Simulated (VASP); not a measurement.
**ScInTeSe: relaxation of cell and atoms with PBE**

ScInTeSe:

```
CELL_PARAMETERS angstrom
4.05000 0.00000 0.00000
-2.02500 3.50740 0.00000
0.00000 0.00000 7.15000
ATOMIC_POSITIONS crystal
Sc 0.00000 0.00000 0.00000
In 0.00000 0.00000 0.50000
Te 0.33333 0.66667 0.23500
Se 0.66667 0.33333 0.80000
```

The cell was built by a generator and needn't be a form met in nature.

```json
{
  "Program": "VASP 6.6.1",
  "Task": "relaxation of cell and atoms",
  "Functional": "PBE",
  "Potentials or basis": "VASP PAW PBE potentials, release 64 (Sc_sv, In_d, Te, Se)",
  "Cutoff": "520 eV",
  "k mesh": "4 × 4 × 2",
  "Occupations": "gaussian, width 0.15 eV",
  "Spin": "no spin polarisation",
  "Further INCAR settings": "PREC = Normal; ALGO = Fast; EDIFF = 0.0001; IBRION = 2; EDIFFG = -0.08; NSW = 24; ISIF = 3"
}
```

| Item | Value |
| --- | --- |
| Relaxed volume | 28.97 Å³/atom |
| Relaxed cell | a = 4.109 Å, b = 4.109 Å, c = 7.926 Å, α = 90.00°, β = 90.00°, γ = 120.00° |
| Space group after relaxing (to 0.05 Å) | P3m1 (No. 156) |
| Energy gained by relaxing | 117.7 meV/atom |
| Ionic steps | 8 |
| Pressure after relaxing | 0.1 GPa |
| Largest force after relaxing | 0.038 eV/Å |
| Band gap on the k mesh | none (metal or under the smearing width) |

Forces in eV/Å, atoms in the order of the input:
```
Sc   0.000  0.000  0.008
In   0.000  0.000 -0.028
Te   0.000  0.000  0.038
Se   0.000  0.000 -0.017
```

Stress tensor (GPa, compression positive):
```
0.00 0.00 0.00
0.00 0.00 0.00
0.00 0.00 0.19
```

Step by step:
| step | energy change (eV) | largest force (eV/Å) | pressure (GPa) | volume (Å³) |
| --- | --- | --- | --- | --- |
| 1 | 0.0000 | 1.1141 | 6.46 | 101.57 |
| 2 | -0.3275 | 0.7503 | -1.47 | 117.35 |
| 3 | -0.3313 | 0.7298 | -0.75 | 115.59 |
| 4 | -0.4035 | 0.5032 | -0.46 | 115.16 |
| 5 | -0.4434 | 0.3329 | 0.03 | 114.62 |
| 6 | -0.4460 | 0.4428 | 0.20 | 114.46 |
| 7 | -0.4629 | 0.2292 | 0.14 | 115.11 |
| 8 | -0.4709 | 0.0381 | 0.06 | 115.89 |

Final structure:
```
Sc In Te Se
1.0
     4.10878    0.00000    0.00000
    -2.05439    3.55831    0.00000
     0.00000    0.00000    7.92643
Sc In Te Se
1 1 1 1
Direct
  0.00000 0.00000 0.99120
  0.00000 0.00000 0.51196
  0.33333 0.66667 0.21417
  0.66667 0.33333 0.81767
```

Levels at points of the mesh, in eV from the Fermi level:
```
           k point  band 16  band 17  band 18  band 19  band 20  band 21
(0.00, 0.00, 0.00)    -1.77    -0.40    -0.40     1.16     1.16     1.47
(0.50, 0.00, 0.00)    -2.41    -1.62    -1.15     0.80     1.59     1.87
(0.00, 0.00, 0.50)    -0.35    -0.35     0.64     1.13     1.13     1.46
(0.50, 0.00, 0.50)    -2.14    -1.80    -1.54     0.05     1.42     1.86
```

It took 99 s on 1 thread of AMD EPYC 7R13 Processor (Zen 3), on a shared host, peak memory 0.15 GiB.

Caveat: the k mesh is coarse (spacing up to 0.45 Å⁻¹), so the values aren't converged; the relaxation stopped at a loose force limit of 0.08 eV/Å, so its end isn't a converged minimum. The run has no spin-orbit coupling, so splittings on Te are missing.
